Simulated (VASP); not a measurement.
# V₃Ge: phonons at the zone centre

V₃Ge, Pm-3n (no. 223), 8 atoms in the cell. PBEsol, zone-centre phonons; PAW potentials Ge_d, V_sv (PBE set).

Geometry: relaxed with this functional.

## Input

INCAR:
```
SYSTEM = V3Ge
PREC     = Accurate       ! precision mode
ENCUT    = 360            ! plane-wave cutoff, eV
EDIFF    = 1E-7           ! SCF threshold, eV
ISMEAR   = 1              ! smearing method
SIGMA    = 0.2            ! smearing width, eV
LREAL    = .FALSE.        ! projectors in reciprocal space
LASPH    = .TRUE.         ! aspherical terms in the spheres
ALGO     = Normal         ! electronic algorithm
NELM     = 120            ! most SCF steps
LWAVE    = .FALSE.        ! write WAVECAR
LCHARG   = .FALSE.        ! write CHGCAR
GGA      = PS             ! functional
ISPIN    = 2              ! spin polarisation
MAGMOM   = 0 0 2 2 2 2 2 2 ! initial moments
LORBIT   = 11             ! projections on sites
LMAXMIX  = 4              ! l up to which the mixer works
IBRION   = 6              ! ionic algorithm
NFREE    = 2            
POTIM    = 0.015          ! step
NSW      = 1              ! ionic steps
ISIF     = 2              ! what is computed and relaxed
KPAR     = 4             
```

KPOINTS:
```
Automatic mesh
0
Gamma
  12 12 12
  0 0 0
```

POSCAR:
```
V3Ge
1.0
    4.7071529538      0.0000000000      0.0000000000
    0.0000000000      4.7071529538      0.0000000000
    0.0000000000      0.0000000000      4.7071529538
Ge V
2 6
Direct
    0.5000000000      0.5000000000      0.5000000000
    0.0000000000      0.0000000000      0.0000000000
    0.0000000000      0.5000000000      0.2500000000
    0.0000000000      0.5000000000      0.7500000000
    0.5000000000      0.2500000000      0.0000000000
    0.7500000000      0.0000000000      0.5000000000
    0.5000000000      0.7500000000      0.0000000000
    0.2500000000      0.0000000000      0.5000000000
```

Commands:
```
cat potpaw_PBE.64/Ge_d/POTCAR potpaw_PBE.64/V_sv/POTCAR > POTCAR
mpirun -np 4 vasp_std > vasp.out
```

## Result

- Highest optical mode (cm⁻¹): 278
- Lowest optical mode (cm⁻¹, negative if imaginary): 129

Optical modes at the zone centre:

| cm⁻¹ |
|---|
| 128.7 |
| 128.7 |
| 128.7 |
| 139.4 |
| 139.4 |
| 139.4 |
| 153.8 |
| 153.8 |
| 153.8 |
| 194.3 |
| 201.1 |
| 201.1 |
| 201.1 |
| 208.1 |
| 208.1 |
| 260.6 |
| 260.6 |
| 260.6 |
| 278.6 |
| 278.6 |
| 278.6 |

Limits: the smearing width of 0.2 eV wasn't varied; the cell was relaxed beforehand at a higher cutoff and on a dense mesh; whether these settings would do for relaxing it wasn't tried.

VASP 6.6.1 took 2248 s on 4 cores (AMD EPYC 9R45 (Zen 5)), a shared host.
